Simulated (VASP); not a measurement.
# LiAg3 (Pm-3m) in VASP: single point with PBEsol

Aim: the single point of LiAg3 with PBEsol.

All numbers are computed with VASP 6.6.1; they aren't measurements. Logs are shortened: lines on timing, memory, paths and dates and some standing lists are left out, and cuts for length are marked.

### Step 1. The cell of the first run

It takes space group Pm-3m (No. 221, cubic). The conventional cell has a = 3.996 Å, b = 3.996 Å, c = 3.996 Å, α = 90.00°, β = 90.00°, γ = 90.00°. Within 3.7 Å of Li (site symmetry m-3m) lie 12 Ag at 2.83 Å. Ag (site symmetry 4/mmm) has 4 Li at 2.83 Å and 8 Ag at 2.83 Å within 3.7 Å.

### Step 2. Single point, PBEsol

File INCAR:

```
SYSTEM = LiAg3
ALGO     = Normal         ! electronic algorithm
EDIFF    = 1E-6           ! SCF threshold, eV
ENCUT    = 750            ! plane-wave cutoff, eV
GGA      = PS             ! functional
GGA_COMPAT= .False.      
ISIF     = 2              ! what is computed and relaxed
ISMEAR   = 0              ! smearing method
LASPH    = .True.         ! aspherical terms in the spheres
LCHARG   = .True.         ! write CHGCAR
LELF     = .True.         ! ELF
LREAL    = .False.        ! projectors in reciprocal space
LVHAR    = .True.       
LWAVE    = .False.        ! write WAVECAR
NBANDS   = 26             ! bands
NELM     = 120            ! most SCF steps
PREC     = Accurate       ! precision mode
SIGMA    = 0.1            ! smearing width, eV
```

File KPOINTS:

```
k-points
0
Gamma
  6 6 6
  0 0 0
```

File POSCAR:

```
LiAg3
1.0
    3.9961502878      0.0000000000      0.0000000000
    0.0000000000      3.9961502878      0.0000000000
    0.0000000000      0.0000000000      3.9961502878
Li Ag
1 3
Direct
    0.0000000000      0.0000000000      0.0000000000
    0.0000000000      0.5000000000      0.5000000000
    0.5000000000      0.0000000000      0.5000000000
    0.5000000000      0.5000000000      0.0000000000
```

Potentials or basis: VASP PAW PBE potentials, release 64 (Li_sv, Ag).

Launch:

```console
cat potpaw_PBE.64/Li_sv/POTCAR potpaw_PBE.64/Ag/POTCAR > POTCAR
mpirun -np 1 vasp_std > vasp.out
```

OUTCAR:

```text
SYSTEM = LiAg3
   EDIFF = 1E-6
   ENCUT = 750
   GGA = PS
   ISIF = 2
   ISMEAR = 0
   LASPH = .True.
   LREAL = .False.
   NELM = 120
   PREC = Accurate

 ion  position               nearest neighbor table
   1  0.000  0.000  0.000-   2 2.83   3 2.83   4 2.83   2 2.83   3 2.83   2 2.83   4 2.83   2 2.83
                             3 2.83   4 2.83   3 2.83   4 2.83
   2  0.000  0.500  0.500-   1 2.83   3 2.83   4 2.83   1 2.83   4 2.83   1 2.83   3 2.83   1 2.83
                             3 2.83   4 2.83   4 2.83   3 2.83
   3  0.500  0.000  0.500-   1 2.83   2 2.83   4 2.83   1 2.83   4 2.83   2 2.83   4 2.83   4 2.83
                             1 2.83   2 2.83   1 2.83   2 2.83
   4  0.500  0.500  0.000-   1 2.83   2 2.83   3 2.83   2 2.83   3 2.83   1 2.83   3 2.83   3 2.83
                             1 2.83   2 2.83   2 2.83   1 2.83

  LATTYP: Found a simple cubic cell.
 ALAT       =     3.9961502878

  Lattice vectors:

 A1 = (   3.9961502878,   0.0000000000,   0.0000000000)
 A2 = (   0.0000000000,   3.9961502878,   0.0000000000)
 A3 = (   0.0000000000,   0.0000000000,   3.9961502878)

Analysis of symmetry for initial positions (statically):
=====================================================================
 Subroutine PRICEL returns:
 Original cell was already a primitive cell.

 Routine SETGRP: Setting up the symmetry group for a
 simple cubic supercell.

 Subroutine GETGRP returns: Found 48 space group operations
 (whereof 48 operations were pure point group operations)
 out of a pool of 48 trial point group operations.

The static configuration has the point symmetry O_h .

Analysis of symmetry for dynamics (positions and initial velocities):
=====================================================================
 Subroutine PRICEL returns:
 Original cell was already a primitive cell.

 Routine SETGRP: Setting up the symmetry group for a
 simple cubic supercell.

 Subroutine GETGRP returns: Found 48 space group operations
 (whereof 48 operations were pure point group operations)
 out of a pool of 48 trial point group operations.

The dynamic configuration has the point symmetry O_h .

 Subroutine INISYM returns: Found 48 space group operations
 (whereof 48 operations are pure point group operations),
 and found     1 'primitive' translations

----------------------------------------------------------------------------------------

[... 84 lines left out ...]
   ICHARG =      2    charge: 1-file 2-atom 10-const
   ISPIN  =      1    spin polarized calculation?
   LNONCOLLINEAR =      F non collinear calculations
   LSORBIT =      F    spin-orbit coupling
   LASPH  =      T    aspherical Exc in radial PAW
   ENCUT  =  750.0 eV  55.12 Ry    7.42 a.u.   8.92  8.92  8.92*2*pi/ulx,y,z
   NELM   =    120;   NELMIN=  2; NELMDL= -5     # of ELM steps
   EDIFF  = 0.1E-05   stopping-criterion for ELM
   LREAL  =      F    real-space projection
[... 7 lines left out ...]
   TEBEG  =    0.0;   TEEND  =   0.0 temperature during run
   PSTRESS=    0.0 pullay stress
   NELECT =      36.0000    total number of electrons
   NUPDOWN=      -1.0000    fix difference up-down
   EMIN   =  10.00;   EMAX   =-10.00  energy-range for DOS
   EFERMI =   0.00;   METHOD = LEGACY
   ISMEAR =     0;   SIGMA  =   0.10  broadening in eV -4-tet -1-fermi 0-gaus
   EFERMI_NEDOS =   21; number of points for ismear=-14 and -15
   IALGO  =     38    algorithm
   IMIX   =      4    mixing-type and parameters
     AMIX     =   0.40;   BMIX     =  1.00
     AMIX_MAG =   1.60;   BMIX_MAG =  1.00
  volume/ion in A,a.u.               =      15.95       107.66
  Fermi-wavevector in a.u.,A,eV,Ry     =   1.352697  2.556227 24.895792  1.829789
  Thomas-Fermi vector in A             =   2.480014
   LORBIT       =      0    0 simple, 1 ext, 2 COOP (PROOUT), +10 PAW based schemes
   GGA     = PS    functional components
   LHFCALC =     F    Hartree Fock is set to
   AEXX    =    0.0000 exact exchange contribution
   IVDW    =     0    specifies the selected vdW correction
   LEPSILON=     F    determine dielectric tensor
   LRPA    =     F    only Hartree local field effects (RPA)
 non-spin polarized calculation
 Gauss-broadening in eV      SIGMA  =   0.10
  energy-cutoff  :      750.00
  volume of cell :       63.82
 maximum number of plane-waves:      3016
 NGX is ok and might be reduce to    36
   NGX = 17   NGY = 17   NGZ = 17

 number of electron      36.0000004 magnetization

 Free energy of the ion-electron system (eV)
  ---------------------------------------------------
  ext. energy  EPLUGINS =         0.00000000
  ---------------------------------------------------
  free energy    TOTEN  =       -12.40489772 eV

  energy without entropy =      -12.39317296  energy(sigma->0) =      -12.39903534

 E-fermi :   7.0262     XC(G=0): -11.5809

 val. band max:        6.9782197933   @ k =   0.3333   0.3333   0.1667
 cond. band min:       7.0461792869   @ k =   0.5000   0.5000   0.0000
 fundamental gap:      0.0679594935
 Fermi energy:         7.0261935909

 k-point     1 :       0.0000    0.0000    0.0000
  band No.  band energies     occupation
      1     -38.0093      2.00000
      2      -0.4019      2.00000
      3       0.6311      2.00000
      4       0.9814      2.00000
      5       0.9814      2.00000
      6       0.9814      2.00000
[... 569 lines left out ...]
     25      22.5787      0.00000
     26      22.5787      0.00000

------------------------ aborting loop because EDIFF is reached ----------------------------------------

  FORCE on cell =-STRESS in cart. coord.  units (eV):
  Direction    XX          YY          ZZ          XY          YZ          ZX
  --------------------------------------------------------------------------------------
  -------------------------------------------------------------------------------------
  Total       -0.0399514     -0.0399514     -0.0399514     -0.0000000     -0.0000000     -0.0000000
  in kB       -1.0030369     -1.0030369     -1.0030369     -0.0000000     -0.0000000     -0.0000000
  external PRESSURE =      -1.0030369 kB  Pullay stress =       0.0000000 kB

 VOLUME and BASIS-vectors are now :
 -----------------------------------------------------------------------------
  energy-cutoff  :      750.00
  volume of cell :       63.82
      direct lattice vectors                 reciprocal lattice vectors
     3.996150288  0.000000000  0.000000000     0.250240839  0.000000000  0.000000000
     0.000000000  3.996150288  0.000000000     0.000000000  0.250240839  0.000000000
     0.000000000  0.000000000  3.996150288     0.000000000  0.000000000  0.250240839

 POSITION                                       TOTAL-FORCE (eV/Angst)
 -----------------------------------------------------------------------------------
      0.00000      0.00000      0.00000         0.000000      0.000000      0.000000
      0.00000      1.99808      1.99808         0.000000      0.000000      0.000000
      1.99808      0.00000      1.99808         0.000000      0.000000      0.000000
      1.99808      1.99808      0.00000         0.000000      0.000000      0.000000
 -----------------------------------------------------------------------------------
    total drift:                                0.000000      0.000000      0.000000

  FREE ENERGIE OF THE ION-ELECTRON SYSTEM (eV)
  ---------------------------------------------------
  free  energy   TOTEN  =       -12.4048977206 eV

  energy  without entropy=      -12.3931729649  energy(sigma->0) =      -12.39903534
```

OSZICAR:

```text
N       E                     dE             d eps       ncg     rms          rms(c)
DAV:   1     0.262223971002E+03    0.26222E+03   -0.21800E+04  1040   0.182E+03
DAV:   2    -0.720135798511E+01   -0.26943E+03   -0.25561E+03  1058   0.360E+02
DAV:   3    -0.139879000173E+02   -0.67865E+01   -0.67172E+01  1424   0.601E+01
DAV:   4    -0.141435231127E+02   -0.15562E+00   -0.15502E+00  1400   0.680E+00
DAV:   5    -0.141453408707E+02   -0.18178E-02   -0.18176E-02  1234   0.696E-01    0.989E+00
DAV:   6    -0.124603001524E+02    0.16850E+01   -0.56989E+00  1198   0.207E+01    0.565E+00
DAV:   7    -0.124264640624E+02    0.33836E-01   -0.10152E-01  1138   0.240E+00    0.314E+00
DAV:   8    -0.124050286934E+02    0.21435E-01   -0.44650E-03  1262   0.475E-01    0.121E-01
DAV:   9    -0.124048878352E+02    0.14086E-03   -0.35733E-04  1254   0.146E-01    0.230E-02
DAV:  10    -0.124048983446E+02   -0.10509E-04   -0.26871E-05  1146   0.324E-02    0.148E-02
DAV:  11    -0.124048977206E+02    0.62409E-06   -0.14810E-06   978   0.972E-03
   1 F= -.12404898E+02 E0= -.12399035E+02  d E =-.117248E-01
```

Wall time 48 s (1 thread of Intel Xeon 8481C, shared host); peak memory 0.23 GiB.

Results:

```yaml
Free_energy: -12.4049 eV
Pressure: -0.1 GPa
Band_gap_on_the_k_mesh: zero (bands 18 and 19 overlap by 2.02 eV)
```

Levels at points of the mesh, in eV from the Fermi level:
```csv
k point,band 15,band 16,band 17,band 18,band 19,band 20,band 21,band 22
"(0.00, 0.00, 0.00)",-2.66,-2.66,-2.66,1.68,1.68,1.68,6.36,6.36
"(0.50, 0.00, 0.00)",-3.76,-3.50,-3.35,-2.66,5.45,5.45,5.90,5.90
"(0.50, 0.50, 0.00)",-3.79,-3.71,-2.07,-0.33,-0.33,0.02,8.42,8.51
"(0.50, 0.50, 0.50)",-2.90,-2.90,-0.43,-0.33,-0.33,-0.33,3.21,3.21
```

Caveat: the PAW data sets were made with another functional, which shifts forces and pressure a little.

The gap in the log of VASP goes by the Fermi energy; the results here count the filled bands.